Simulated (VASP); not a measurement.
All values below come from modified Becke-Johnson potential (mBJ), VASP's PBE PAW potentials (set 64) (plane waves; VASP).

VASP input:

File KPOINTS_OPT:
```
k-points along high-symmetry lines
15
Line-mode
Reciprocal
  0.000000   0.000000   0.000000 ! GAMMA
  0.500000   0.500000   0.000000 ! S

  0.000000   0.000000   0.000000 ! GAMMA
  0.000000   0.000000   0.500000 ! Z

  0.000000   0.000000   0.000000 ! GAMMA
  0.500000   0.000000   0.000000 ! X

  0.000000   0.000000   0.000000 ! GAMMA
  0.000000   0.500000   0.000000 ! Y

  0.000000   0.000000   0.000000 ! GAMMA
  0.500000   0.000000   0.500000 ! U

  0.000000   0.000000   0.000000 ! GAMMA
  0.000000   0.500000   0.500000 ! T

  0.500000   0.500000   0.000000 ! S
  0.500000   0.500000   0.500000 ! R

  0.000000   0.000000   0.500000 ! Z
  0.500000   0.500000   0.500000 ! R
```

File POSCAR:
```
InP
5.8462780
  1.0000000133   0.0000000000   0.0000000000
  0.0000000000   0.7130155305   0.0000000000
  0.0000000000   0.0000000000   0.7126253452
In P
2 2
Direct
  0.0000000000   0.0000000000   0.0000000000
  0.5000000000   0.5000000000   0.5000000000
  0.2500000000   0.0000000000   0.5000000000
  0.7500000000   0.5000000000   0.0000000000
```

### INCAR
```
SYSTEM  =  InP
LWAVE  =  .False.
EDIFF  =  1E-6   # SCF stop (eV)
SIGMA  =  0.05   # width (eV)
NELM  =  200   # most electronic steps
LMAXMIX  =  4
LREAL  =  .False.   # projection in real space or not
LASPH  =  .True.
METAGGA  =  MBJ
LCHARG  =  .False.
PREC  =  Accurate
ISMEAR  =  0   # Gaussian
ALGO  =  Normal   # blocked Davidson
ISIF  =  0
ENCUT  =  400   # plane-wave cut-off (eV)
LORBIT  =  11   # lm-projected
LMIXTAU  =  .True.
```

KPOINTS:
```
Regular mesh
0
Gamma
 4 5 5
```

POTCAR, in this order: In_d P (PBE.64 set). Program: vasp_std. Read from the step before: WAVECAR.

What VASP printed:

OSZICAR:
```
       N       E                     dE             d eps       ncg     rms          rms(c)
DAV:   1     0.615708358760E+03    0.61571E+03   -0.17975E+00  1566   0.178E+01    0.203E+00
DAV:   2     0.615317372372E+03   -0.39099E+00   -0.29020E+00  1188   0.144E+01    0.482E+00
DAV:   3     0.615372014504E+03    0.54642E-01   -0.10717E-01  1388   0.233E+00    0.483E+00
DAV:   4     0.615333582315E+03   -0.38432E-01   -0.75420E-03  1836   0.412E-01    0.506E+00
DAV:   5     0.615390451357E+03    0.56869E-01   -0.72231E-04  1564   0.166E-01    0.482E+00
DAV:   6     0.616819694699E+03    0.14292E+01   -0.89609E-01  1350   0.539E+00    0.502E+00
DAV:   7     0.616840785231E+03    0.21091E-01   -0.12804E-01  1230   0.227E+00    0.512E+00
DAV:   8     0.616819849898E+03   -0.20935E-01   -0.45375E-03  1424   0.395E-01    0.480E+00
DAV:   9     0.616850763834E+03    0.30914E-01   -0.30474E-03  1266   0.343E-01    0.415E+00
DAV:  10     0.617233445955E+03    0.38268E+00   -0.15541E-02  1498   0.142E+00    0.238E+00
DAV:  11     0.617254121297E+03    0.20675E-01   -0.71656E-03  1224   0.743E-01    0.270E+00
DAV:  12     0.617238679786E+03   -0.15442E-01   -0.78879E-03  1416   0.605E-01    0.176E+00
DAV:  13     0.617240435853E+03    0.17561E-02   -0.17495E-03  1480   0.227E-01    0.165E+00
DAV:  14     0.617120767258E+03   -0.11967E+00   -0.50759E-03  1254   0.402E-01    0.765E-01
DAV:  15     0.617054331847E+03   -0.66435E-01   -0.18048E-03  1446   0.258E-01    0.364E-01
DAV:  16     0.617063930891E+03    0.95990E-02   -0.13124E-03  1422   0.289E-01    0.439E-01
DAV:  17     0.617090490814E+03    0.26560E-01   -0.47669E-04  1218   0.155E-01    0.315E-01
DAV:  18     0.617116958940E+03    0.26468E-01   -0.91521E-05  1310   0.529E-02    0.180E-01
DAV:  19     0.617125646697E+03    0.86878E-02   -0.10372E-04  1340   0.949E-02    0.706E-02
DAV:  20     0.617137797578E+03    0.12151E-01   -0.32714E-05  1278   0.593E-02    0.543E-02
DAV:  21     0.617138045932E+03    0.24835E-03   -0.41289E-06  1026   0.178E-02    0.455E-02
DAV:  22     0.617136822251E+03   -0.12237E-02   -0.88025E-06  1074   0.141E-02    0.177E-02
DAV:  23     0.617136259095E+03   -0.56316E-03   -0.26781E-06  1056   0.936E-03    0.782E-03
DAV:  24     0.617136877096E+03    0.61800E-03   -0.25078E-07   702   0.404E-03    0.543E-03
DAV:  25     0.617137011095E+03    0.13400E-03   -0.37955E-07   690   0.515E-03    0.211E-03
DAV:  26     0.617137137421E+03    0.12633E-03   -0.81553E-08   648   0.277E-03    0.880E-04
DAV:  27     0.617137153726E+03    0.16305E-04   -0.25875E-08   684   0.128E-03    0.971E-04
DAV:  28     0.617137063361E+03   -0.90365E-04   -0.15171E-08   672   0.112E-03    0.605E-04
DAV:  29     0.617136993138E+03   -0.70223E-04   -0.54970E-09   684   0.628E-04    0.593E-04
DAV:  30     0.617136957280E+03   -0.35858E-04   -0.29076E-09   684   0.457E-04    0.447E-04
DAV:  31     0.617136954427E+03   -0.28526E-05   -0.17487E-09   684   0.357E-04    0.309E-04
DAV:  32     0.617136960383E+03    0.59559E-05   -0.10189E-09   648   0.251E-04    0.356E-04
DAV:  33     0.617136964967E+03    0.45840E-05   -0.11353E-09   684   0.256E-04    0.211E-04
DAV:  34     0.617136964160E+03   -0.80690E-06   -0.68145E-10   624   0.187E-04
   1 F= 0.61713696E+03 E0= 0.61713696E+03  d E =-.112398E-12
       N       E                     dE             ncg
       N       E                     dE             ncg
       N       E                     dE             ncg
       N       E                     dE             ncg
       N       E                     dE             ncg
```

### OUTCAR
```
------------------------ aborting loop because EDIFF is reached ----------------------------------------
  volume of cell :      101.53
      direct lattice vectors                 reciprocal lattice vectors
     5.846278078  0.000000000  0.000000000     0.171048997  0.000000000  0.000000000
     0.000000000  4.168487010  0.000000000     0.000000000  0.239895194  0.000000000
     0.000000000  0.000000000  4.166205878     0.000000000  0.000000000  0.240026544
  FREE ENERGIE OF THE ION-ELECTRON SYSTEM (eV)
  ---------------------------------------------------
  free  energy   TOTEN  =       617.1369641604 eV

  energy  without entropy=      617.1369641604  energy(sigma->0) =      617.13696416

     CMBJ =    1.0000

     CMBJA=   -0.0120

     CMBJB=    1.0230

     CMBJE=    0.5000

    CMBJ =    1.2224

 total charge

# of ion       s       p       d       tot
------------------------------------------
    1        0.752   0.771   9.921  11.444
    2        0.752   0.771   9.921  11.444
    3        0.998   1.548   0.000   2.546
    4        0.998   1.548   0.000   2.546
--------------------------------------------------
tot          3.501   4.637  19.842  27.980
```
(Selected blocks of OUTCAR.)

File OUTCAR:
```
 val. band max:        5.0261629504   @ k =   0.0000   0.0000   0.0000

 cond. band min:       6.6219311022   @ k =   0.0000   0.0000   0.0000


 Fermi energy:         5.2587786306

 k-point     1 :       0.0000    0.0000    0.0000
  band No.  band energies     occupation
      1      -9.6273      2.00000
      2      -9.4673      2.00000
      3      -9.4670      2.00000
      4      -9.4634      2.00000
      5      -9.3732      2.00000
      6      -9.3728      2.00000
      7      -9.3297      2.00000
      8      -9.2872      2.00000
      9      -9.2824      2.00000
     10      -9.2507      2.00000
     11      -6.2416      2.00000
     12      -3.9886      2.00000
     13      -0.2986      2.00000
     14       2.8302      2.00000
     15       2.8347      2.00000
     16       4.9849      2.00000
     17       4.9865      2.00000
     18       5.0262      2.00000
     19       6.6219      0.00000
     20       7.4853      0.00000
     21       7.9358      0.00000
     22       9.7366      0.00000

 k-point     2 :       0.2500    0.0000    0.0000
  band No.  band energies     occupation
      1      -9.6063      2.00000
      2      -9.4914      2.00000
      3      -9.4539      2.00000
      4      -9.4537      2.00000
      5      -9.3875      2.00000
      6      -9.3871      2.00000
      7      -9.3226      2.00000
      8      -9.2923      2.00000
      9      -9.2778      2.00000
     10      -9.2554      2.00000
     11      -6.0126      2.00000
     12      -4.5074      2.00000
     13       0.4596      2.00000
     14       3.0618      2.00000
     15       3.0661      2.00000
     16       3.7617      2.00000
     17       4.5297      2.00000
     18       4.5322      2.00000
     19       7.6213      0.00000
     20       7.8343      0.00000
     21       8.3161      0.00000
     22       9.1371      0.00000

 k-point     3 :       0.5000    0.0000    0.0000
  band No.  band energies     occupation
      1      -9.5522      2.00000
...
```

mBJ is a potential without an energy functional, so only the levels count. Unless said otherwise, spin-orbit coupling is left out, though it shifts the bands of the heavy elements here.

The compound is InP in the zinc blende structure. The cell is periodic bulk, with no surface. It holds two primitive cells, so the levels listed at Γ also include those folded in from an X point of the primitive cell's zone. The crystal is slightly strained, which makes it orthorhombic instead of cubic. This strain splits the top three valence levels at Γ, which would be degenerate in the cubic crystal without spin-orbit coupling.
